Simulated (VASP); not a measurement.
# CuRu4 (Im-3m) in VASP: notebook

One crystal, CuRu4, is run at these levels: PBE, RPBE, LDA; tasks: relaxation of cell and atoms, relaxation of the atoms.

Program: VASP 6.6.1. These are calculated values, not measurements. Logs are shortened: lines on timing, memory, paths and dates and some standing lists are left out, and cuts for length are marked.

### Step 1. The crystal as given

Symmetry: Im-3m, No. 229, cubic system. The conventional cell has a = 5.112 Å, b = 5.112 Å, c = 5.112 Å, α = 90.00°, β = 90.00°, γ = 90.00°. Cu (site symmetry m-3m) has 8 Ru at 2.21 Å as nearest neighbours. Around Ru (site symmetry -3m) lie 2 Cu at 2.21 Å.

The cell was built by a generator and needn't be a form met in nature.

### Step 2. Relaxation of cell and atoms, PBE

The input, INCAR:

```
SYSTEM = CuRu4
PREC     = Accurate       ! precision mode
ENCUT    = 600            ! plane-wave cutoff, eV
EDIFF    = 1E-7           ! SCF threshold, eV
ISMEAR   = 1              ! smearing method
SIGMA    = 0.2            ! smearing width, eV
LREAL    = .False.        ! projectors in reciprocal space
LASPH    = .True.         ! aspherical terms in the spheres
NELM     = 80             ! most SCF steps
ALGO     = Normal         ! electronic algorithm
ISIF     = 3              ! what is computed and relaxed
LWAVE    = .False.        ! write WAVECAR
LCHARG   = .False.        ! write CHGCAR
GGA      = PE             ! functional
IBRION   = 2              ! ionic algorithm
NSW      = 40             ! ionic steps
EDIFFG   = -0.01          ! ionic threshold
```

The input, KPOINTS:

```
Automatic mesh
0
Gamma
  7 7 7
  0 0 0
```

The input, POSCAR:

```
CuRu4
1.0
   -2.5560481600      2.5560481600      2.5560481600
    2.5560481600     -2.5560481600      2.5560481600
    2.5560481600      2.5560481600     -2.5560481600
Cu Ru
1 4
Direct
    0.0000000000      0.0000000000      0.0000000000
    0.0000000000      0.0000000000      0.5000000000
    0.5000000000      0.0000000000      0.0000000000
    0.0000000000      0.5000000000      0.0000000000
    0.5000000000      0.5000000000      0.5000000000
```

Potentials or basis: VASP PAW PBE potentials, release 64 (Cu, Ru_pv).

Run with:

```console
$ cat potpaw_PBE.64/Cu/POTCAR potpaw_PBE.64/Ru_pv/POTCAR > POTCAR
$ mpirun -np 1 vasp_std > vasp.out
```

OUTCAR:

```text
SYSTEM = CuRu4
   PREC = Accurate
   ENCUT = 600
   EDIFF = 1E-7
   ISMEAR = 1
   LREAL = .False.
   LASPH = .True.
   NELM = 80
   ISIF = 3
   GGA = PE
   IBRION = 2
   NSW = 40
   EDIFFG = -0.01

 ion  position               nearest neighbor table
   1  0.000  0.000  0.000-   2 2.21   3 2.21   4 2.21   5 2.21   2 2.21   4 2.21   3 2.21   5 2.21

   2  0.000  0.000  0.500-   1 2.21   1 2.21   4 2.56   5 2.56   3 2.56   4 2.56   3 2.56   5 2.56

   3  0.500  0.000  0.000-   1 2.21   1 2.21   4 2.56   5 2.56   5 2.56   2 2.56   2 2.56   4 2.56

   4  0.000  0.500  0.000-   1 2.21   1 2.21   3 2.56   5 2.56   2 2.56   2 2.56   5 2.56   3 2.56

   5  0.500  0.500  0.500-   1 2.21   1 2.21   3 2.56   4 2.56   3 2.56   4 2.56   2 2.56   2 2.56

  LATTYP: Found a body centered cubic cell.
 ALAT       =     5.1120963200

  Lattice vectors:

 A1 = (  -2.5560481600,   2.5560481600,   2.5560481600)
 A2 = (   2.5560481600,  -2.5560481600,   2.5560481600)
 A3 = (   2.5560481600,   2.5560481600,  -2.5560481600)

Analysis of symmetry for initial positions (statically):
=====================================================================
 Subroutine PRICEL returns:
 Original cell was already a primitive cell.

 Routine SETGRP: Setting up the symmetry group for a
 body centered cubic supercell.

 Subroutine GETGRP returns: Found 48 space group operations
 (whereof 48 operations were pure point group operations)
 out of a pool of 48 trial point group operations.

The static configuration has the point symmetry O_h .

Analysis of symmetry for dynamics (positions and initial velocities):
=====================================================================
 Subroutine PRICEL returns:
 Original cell was already a primitive cell.

 Routine SETGRP: Setting up the symmetry group for a
 body centered cubic supercell.

 Subroutine GETGRP returns: Found 48 space group operations
 (whereof 48 operations were pure point group operations)
 out of a pool of 48 trial point group operations.

The dynamic configuration has the point symmetry O_h .

 Subroutine INISYM returns: Found 48 space group operations
 (whereof 48 operations are pure point group operations),
 and found     1 'primitive' translations

----------------------------------------------------------------------------------------

                                     Primitive cell

  volume of cell :      66.7986

  direct lattice vectors                    reciprocal lattice vectors
    -2.556048160  2.556048160  2.556048160     0.000000000  0.195614468  0.195614468
     2.556048160 -2.556048160  2.556048160     0.195614468  0.000000000  0.195614468
     2.556048160  2.556048160 -2.556048160     0.195614468  0.195614468  0.000000000

  length of vectors
     4.427205280  4.427205280  4.427205280     0.276640633  0.276640633  0.276640633

  position of ions in fractional coordinates (direct lattice)
     0.000000000  0.000000000  0.000000000
     0.000000000  0.000000000  0.500000000
     0.500000000  0.000000000  0.000000000
     0.000000000  0.500000000  0.000000000
     0.500000000  0.500000000  0.500000000

  ion indices of the primitive-cell ions
   primitive index   ion index
                 1           1
                 2           2
                 3           3
                 4           4
                 5           5

----------------------------------------------------------------------------------------

 KPOINTS: Automatic mesh

Automatic generation of k-mesh.
 Grid dimensions read from file:
 generate k-points for:    7    7    7

 Generating k-lattice:

  Cartesian coordinates                     Fractional coordinates (reciprocal lattice)
     0.000000000  0.027944924  0.027944924     0.142857143  0.000000000  0.000000000
     0.027944924  0.000000000  0.027944924     0.000000000  0.142857143  0.000000000
     0.027944924  0.027944924  0.000000000     0.000000000  0.000000000  0.142857143

  Length of vectors
     0.039520090  0.039520090  0.039520090

  Shift w.r.t. Gamma in fractional coordinates (k-lattice)
     0.000000000  0.000000000  0.000000000

 Subroutine IBZKPT returns following result:
 ===========================================

 Found     20 irreducible k-points:

 Following reciprocal coordinates:
            Coordinates               Weight
  0.000000  0.000000  0.000000      1.000000
  0.142857  0.000000  0.000000     12.000000
  0.285714  0.000000  0.000000     12.000000
  0.428571  0.000000  0.000000     12.000000
  0.142857  0.142857  0.000000     24.000000
  0.285714  0.142857  0.000000     48.000000
[... 12 lines left out ...]
 -0.428571 -0.428571  0.285714      8.000000
 -0.428571  0.428571  0.428571      6.000000
   k-points           NKPTS =     20   k-points in BZ     NKDIM =     20   number of bands    NBANDS=     40
   number of dos      NEDOS =    301   number of ions     NIONS =      5
   total plane-waves  NPLWV =  46656
   dimension x,y,z NGX =    36 NGY =   36 NGZ =   36
   dimension x,y,z NGXF=    72 NGYF=   72 NGZF=   72
   ions per type =               1   4
   NGX,Y,Z   is equivalent  to a cutoff of  13.52, 13.52, 13.52 a.u.
   NGXF,Y,Z  is equivalent  to a cutoff of  27.04, 27.04, 27.04 a.u.
 SYSTEM =  CuRu4
   PREC   = accura    normal or accurate (medium, high low for compatibility)
   ISTART =      0    job   : 0-new  1-cont  2-samecut
   ICHARG =      2    charge: 1-file 2-atom 10-const
   ISPIN  =      1    spin polarized calculation?
   LNONCOLLINEAR =      F non collinear calculations
   LSORBIT =      F    spin-orbit coupling
   LASPH  =      T    aspherical Exc in radial PAW
   ENCUT  =  600.0 eV  44.10 Ry    6.64 a.u.   8.84  8.84  8.84*2*pi/ulx,y,z
   NELM   =     80;   NELMIN=  2; NELMDL= -5     # of ELM steps
   EDIFF  = 0.1E-06   stopping-criterion for ELM
   LREAL  =      F    real-space projection
   EDIFFG = -.1E-01   stopping-criterion for IOM
   NSW    =     40    number of steps for IOM
   IBRION =      2    ionic relax: 0-MD 1-quasi-New 2-CG
   NFREE  =      1    steps in history (QN), initial steepest desc. (CG)
   ISIF   =      3    stress and relaxation
   ISYM   =      2    0-nonsym 1-usesym 2-fastsym
   POTIM  = 0.5000    time-step for ionic-motion
   TEBEG  =    0.0;   TEEND  =   0.0 temperature during run
   PSTRESS=    0.0 pullay stress
   NELECT =      67.0000    total number of electrons
   NUPDOWN=      -1.0000    fix difference up-down
   EMIN   =  10.00;   EMAX   =-10.00  energy-range for DOS
   EFERMI =   0.00;   METHOD = LEGACY
   ISMEAR =     1;   SIGMA  =   0.20  broadening in eV -4-tet -1-fermi 0-gaus
   EFERMI_NEDOS =   21; number of points for ismear=-14 and -15
   IALGO  =     38    algorithm
   IMIX   =      4    mixing-type and parameters
     AMIX     =   0.40;   BMIX     =  1.00
     AMIX_MAG =   1.60;   BMIX_MAG =  1.00
  volume/ion in A,a.u.               =      13.36        90.16
  Fermi-wavevector in a.u.,A,eV,Ry     =   1.638743  3.096774 36.538136  2.685477
  Thomas-Fermi vector in A             =   2.729664
   LORBIT       =      0    0 simple, 1 ext, 2 COOP (PROOUT), +10 PAW based schemes
   GGA     = PE    functional components
   LHFCALC =     F    Hartree Fock is set to
   AEXX    =    0.0000 exact exchange contribution
   IVDW    =     0    specifies the selected vdW correction
   LEPSILON=     F    determine dielectric tensor
   LRPA    =     F    only Hartree local field effects (RPA)
 conjugate gradient relaxation of ions
 non-spin polarized calculation
 Methfessel and Paxton  Order N= 1 SIGMA  =   0.20
  energy-cutoff  :      600.00
  volume of cell :       66.80
 maximum number of plane-waves:      2256
   NGX = 17   NGY = 17   NGZ = 17

--------------------------------------- Ionic step        1  -------------------------------------------

 number of electron      66.9999977 magnetization

 Free energy of the ion-electron system (eV)
  ---------------------------------------------------
  ext. energy  EPLUGINS =         0.00000000
  ---------------------------------------------------
  free energy    TOTEN  =       -31.67206357 eV

  energy without entropy =      -31.65841554  energy(sigma->0) =      -31.66751423

 E-fermi :  11.7678     XC(G=0): -13.6075

 val. band max:       11.7621468172   @ k =   0.2857   0.2857   0.1429
 cond. band min:      11.7680421778   @ k =   0.2857   0.1429   0.1429
 fundamental gap:      0.0058953606
 Fermi energy:        11.7678074357

 k-point     1 :       0.0000    0.0000    0.0000
  band No.  band energies     occupation
      1     -31.6104      2.00000
      2     -31.6104      2.00000
      3     -31.6104      2.00000
      4     -31.3560      2.00000
      5     -31.3560      2.00000
      6     -31.3560      2.00000
[... 32 lines left out ...]
     39      14.8578     -0.00000
[... 955 lines left out ...]
 POSITION                                       TOTAL-FORCE (eV/Angst)
 -----------------------------------------------------------------------------------
     -0.00000      0.00000      0.00000         0.000000     -0.000000      0.000000
      1.36482      1.36482     -1.36482        -0.000000      0.000000     -0.000000
     -1.36482      1.36482      1.36482        -0.000000     -0.000000     -0.000000
      1.36482     -1.36482      1.36482         0.000000      0.000000      0.000000
      1.36482      1.36482      1.36482         0.000000      0.000000      0.000000
 -----------------------------------------------------------------------------------
    total drift:                                0.000000     -0.000000      0.000000

  FREE ENERGIE OF THE ION-ELECTRON SYSTEM (eV)
  ---------------------------------------------------
  free  energy   TOTEN  =       -33.6896902398 eV

  energy  without entropy=      -33.6749909977  energy(sigma->0) =      -33.68479049

--------------------------------------- Ionic step        5  -------------------------------------------

 number of electron      66.9999973 magnetization

 Free energy of the ion-electron system (eV)
  ---------------------------------------------------
  ext. energy  EPLUGINS =         0.00000000
  ---------------------------------------------------
  free energy    TOTEN  =       -33.69237736 eV

  energy without entropy =      -33.67779484  energy(sigma->0) =      -33.68751652

 E-fermi :   8.7716     XC(G=0): -12.4871

 val. band max:        8.7710324980   @ k =  -0.4286  -0.4286   0.1429
 cond. band min:       8.7780269989   @ k =   0.2857   0.1429   0.1429
 fundamental gap:      0.0069945008
 Fermi energy:         8.7715622797

 k-point     1 :       0.0000    0.0000    0.0000
  band No.  band energies     occupation
      1     -34.0596      2.00000
      2     -34.0596      2.00000
      3     -34.0596      2.00000
      4     -33.8930      2.00000
      5     -33.8930      2.00000
      6     -33.8930      2.00000
[... 32 lines left out ...]
     39      11.3254     -0.00000
[... 829 lines left out ...]
 VOLUME and BASIS-vectors are now :
 -----------------------------------------------------------------------------
  energy-cutoff  :      600.00
  volume of cell :       80.73
      direct lattice vectors                 reciprocal lattice vectors
    -2.722612423  2.722612423  2.722612423     0.000000000  0.183647146  0.183647146
     2.722612423 -2.722612423  2.722612423     0.183647146  0.000000000  0.183647146
     2.722612423  2.722612423 -2.722612423     0.183647146  0.183647146  0.000000000

 POSITION                                       TOTAL-FORCE (eV/Angst)
 -----------------------------------------------------------------------------------
     -0.00000      0.00000      0.00000        -0.000000      0.000000      0.000000
      1.36131      1.36131     -1.36131        -0.000000     -0.000000      0.000000
     -1.36131      1.36131      1.36131         0.000000      0.000000     -0.000000
      1.36131     -1.36131      1.36131        -0.000000      0.000000      0.000000
      1.36131      1.36131      1.36131        -0.000000     -0.000000     -0.000000
 -----------------------------------------------------------------------------------
    total drift:                                0.000000     -0.000000      0.000000

  FREE ENERGIE OF THE ION-ELECTRON SYSTEM (eV)
  ---------------------------------------------------
  free  energy   TOTEN  =       -33.6923773552 eV

  energy  without entropy=      -33.6777948427  energy(sigma->0) =      -33.68751652

 reached required accuracy - stopping structural energy minimisation
```

Wall time 6.4 min (1 thread of Intel Xeon Platinum 8259CL at 2.50GHz (Skylake/Cascade Lake), shared host); peak memory 0.24 GiB.

What came out:

| Quantity | Value |
| --- | --- |
| Free energy | -33.6924 eV |
| Relaxed volume | 16.15 Å³/atom |
| Relaxed cell | a = 4.716 Å, b = 4.716 Å, c = 4.716 Å, α = 109.47°, β = 109.47°, γ = 109.47° |
| Space group after relaxing (to 0.05 Å) | Im-3m (No. 229) |
| Energy gained by relaxing | 404.1 meV/atom |
| Ionic steps | 5 |
| Pressure after relaxing | 0.0 GPa |
| Band gap on the k mesh | none (metal or under the smearing width) |

The path:
| step | energy change (eV) | largest force (eV/Å) | pressure (GPa) | volume (Å³) |
| --- | --- | --- | --- | --- |
| 1 | 0.0000 | 0.0000 | 55.77 | 66.80 |
| 2 | 3.4588 | 0.0000 | -27.52 | 122.60 |
| 3 | -1.9828 | 0.0000 | -4.97 | 83.09 |
| 4 | -2.0176 | 0.0000 | -1.39 | 81.35 |
| 5 | -2.0203 | 0.0000 | 0.03 | 80.73 |

Final structure:
```yaml
crystal:
  lattice:
    - [-2.72261, 2.72261, 2.72261]
    - [2.72261, -2.72261, 2.72261]
    - [2.72261, 2.72261, -2.72261]
  atoms:
    - { symbol: Cu, position: [0.00000, 0.00000, 0.00000] }
    - { symbol: Ru, position: [0.00000, 0.00000, 0.50000] }
    - { symbol: Ru, position: [0.50000, 0.00000, 0.00000] }
    - { symbol: Ru, position: [0.00000, 0.50000, 0.00000] }
    - { symbol: Ru, position: [0.50000, 0.50000, 0.50000] }
```

Caveat: the volume moved by over 15 % at a fixed basis, so the end points are rough.

### Step 3. Relaxation of cell and atoms, RPBE

The input, INCAR:

```
SYSTEM = CuRu4
PREC = Accurate ; ENCUT = 600
EDIFF = 1E-7 ; ISMEAR = 1
SIGMA = 0.2 ; LREAL = .FALSE.
LASPH = .TRUE. ; NELM = 60
ALGO = Normal ; ISIF = 3
LWAVE = .FALSE. ; LCHARG = .FALSE.
GGA = RP ; IBRION = 2
NSW = 60 ; EDIFFG = -0.01
```

The input, KPOINTS:

```
Automatic mesh
0
G
  7 7 7
  0 0 0
```

POSCAR is that of step 2.

Potentials or basis: VASP PAW PBE potentials, release 64 (Cu, Ru_pv).

Run with:

```console
$ cat potpaw_PBE.64/Cu/POTCAR potpaw_PBE.64/Ru_pv/POTCAR > POTCAR
$ mpirun -np 1 vasp_std > vasp.out
```

It took 6.4 min on 1 thread of Intel Xeon Platinum 8259CL at 2.50GHz (Skylake/Cascade Lake), shared host; peak memory 0.24 GiB.

Results (log left out):

```
Free energy                            : -30.7831 eV
Relaxed volume                         : 16.48 Å³/atom
Relaxed cell                           : a = 4.748 Å, b = 4.748 Å, c = 4.748 Å, α = 109.47°, β = 109.47°, γ = 109.47°
Space group after relaxing (to 0.05 Å) : Im-3m (No. 229)
Energy gained by relaxing              : 479.3 meV/atom
Ionic steps                            : 5
Pressure after relaxing                : 0.0 GPa
Band gap on the k mesh                 : none (metal or under the smearing width)
```

Step by step:
| step | energy change (eV) | largest force (eV/Å) | pressure (GPa) | volume (Å³) |
| --- | --- | --- | --- | --- |
| 1 | 0.0000 | 0.0000 | 60.32 | 66.80 |
| 2 | 3.2253 | 0.0000 | -25.10 | 128.18 |
| 3 | -2.3521 | 0.0000 | -5.15 | 85.12 |
| 4 | -2.3928 | 0.0000 | -1.58 | 83.19 |
| 5 | -2.3966 | 0.0000 | 0.04 | 82.40 |

Final structure:
```xyz
5
Lattice="-2.7413 2.7413 2.7413 2.7413 -2.7413 2.7413 2.7413 2.7413 -2.7413" Properties=species:S:1:pos:R:3 pbc="T T T"
Cu    0.0000    0.0000    0.0000
Ru    1.3706    1.3706   -1.3706
Ru   -1.3706    1.3706    1.3706
Ru    1.3706   -1.3706    1.3706
Ru    1.3706    1.3706    1.3706
```

Levels at points of the mesh, in eV from the Fermi level:
```csv
k point,band 30,band 31,band 32,band 33,band 34,band 35,band 36,band 37
"(0.00, 0.00, 0.00)",0.31,0.31,0.31,1.15,1.15,1.15,2.20,2.20
```

Caveat: the volume moved by over 15 % at a fixed basis, so the end points are rough; the PAW data sets were made with another functional, which shifts forces and pressure a little.

### Step 4. Relaxation of the atoms, LDA, spin-orbit coupling, no magnetisation

The input, INCAR:

```
SYSTEM = CuRu4
ALGO = Fast ; EDIFF = 1E-7
EDIFFG = -0.02 ; ENCUT = 450
GGA = CA ; GGA_COMPAT = .FALSE.
IBRION = 1 ; ISIF = 2
ISMEAR = -1 ; LASPH = .TRUE.
LCHARG = .FALSE. ; LMAXMIX = 4
LORBIT = 11 ; LREAL = .FALSE.
LSORBIT = .TRUE. ; LWAVE = .FALSE.
MAGMOM = 0 0 0 0 0 0 0 0 0 0 0 0 0 0 0 ; NELM = 100
NSW = 40 ; POTIM = 0.2
PREC = Accurate ; SIGMA = 0.1
```

The input, KPOINTS:

```
k-points
0
G
  5 5 5
  0 0 0
```

The input, POSCAR:

```
CuRu4
1.0
   -2.5560481600      2.5560481600      2.5560481600
    2.5560481600     -2.5560481600      2.5560481600
    2.5560481600      2.5560481600     -2.5560481600
Cu Ru
1 4
Selective dynamics
Direct
    0.0000000000      0.0000000000      0.0000000000  F F F
    0.0000000000      0.0000000000      0.5000000000  T T T
    0.5000000000      0.0000000000      0.0000000000  T T T
    0.0000000000      0.5000000000      0.0000000000  T T T
    0.5000000000      0.5000000000      0.5000000000  T T T
```

Potentials or basis: VASP PAW LDA potentials, release 64 (Cu, Ru_pv).

Run with:

```console
$ cat potpaw_LDA.64/Cu/POTCAR potpaw_LDA.64/Ru_pv/POTCAR > POTCAR
$ mpirun -np 1 vasp_ncl > vasp.out
```

Run time: 6.3 min. Hardware: 1 thread of Intel Xeon Platinum 8259CL at 2.50GHz (Skylake/Cascade Lake), shared host; peak memory 0.3 GiB.

Results (log left out):

```yaml
Free_energy: -39.6978 eV
Pressure_after_relaxing: 40.2 GPa
Valence_electrons_inside_the_program's_atomic_spheres: Cu 10.96; Ru 12.87
```

Final structure:
```
CELL_PARAMETERS angstrom
-2.55605 2.55605 2.55605
2.55605 -2.55605 2.55605
2.55605 2.55605 -2.55605
ATOMIC_POSITIONS crystal
Cu 0.00000 0.00000 0.00000
Ru 0.00000 0.00000 0.50000
Ru 0.50000 0.00000 0.00000
Ru 0.00000 0.50000 0.00000
Ru 0.50000 0.50000 0.50000
```

Caveat: the relaxation stopped at its first step, so nothing moved; the pressure on the cell as given is tens of GPa.

### Step 5. The runs side by side

```csv
task,level,potentials or basis,spin,cell,k mesh,cutoff (eV),smearing,atoms held fixed (from 0),other keys,gap on the mesh (eV),pressure (GPa),relaxed volume (Å³/atom)
relaxation of cell and atoms,PBE,"VASP PAW PBE potentials, release 64 (Cu, Ru_pv)",off,relaxed,7 × 7 × 7,600,methfessel-paxton 0.2 eV,-,-,none,0.0,16.15
relaxation of cell and atoms,RPBE,"VASP PAW PBE potentials, release 64 (Cu, Ru_pv)",off,relaxed,7 × 7 × 7,600,methfessel-paxton 0.2 eV,-,-,none,0.0,16.48
relaxation of the atoms,LDA,"VASP PAW LDA potentials, release 64 (Cu, Ru_pv)","SOC, no magnetisation",atoms relaxed,5 × 5 × 5,450,fermi-dirac 0.1 eV,[0],ALGO = Fast; IBRION = 1; POTIM = 0.2; ENCUT = 450,-,40.2,-
```

Caveats: the volume moved by over 15 % at a fixed basis, so the end points are rough (some runs); the PAW data sets were made with another functional, which shifts forces and pressure a little (some runs); the relaxation stopped at its first step, so nothing moved (some runs); the pressure on the cell as given is tens of GPa (some runs).

Total energies depend on the potentials used, so only differences within one code and one set of settings carry meaning.
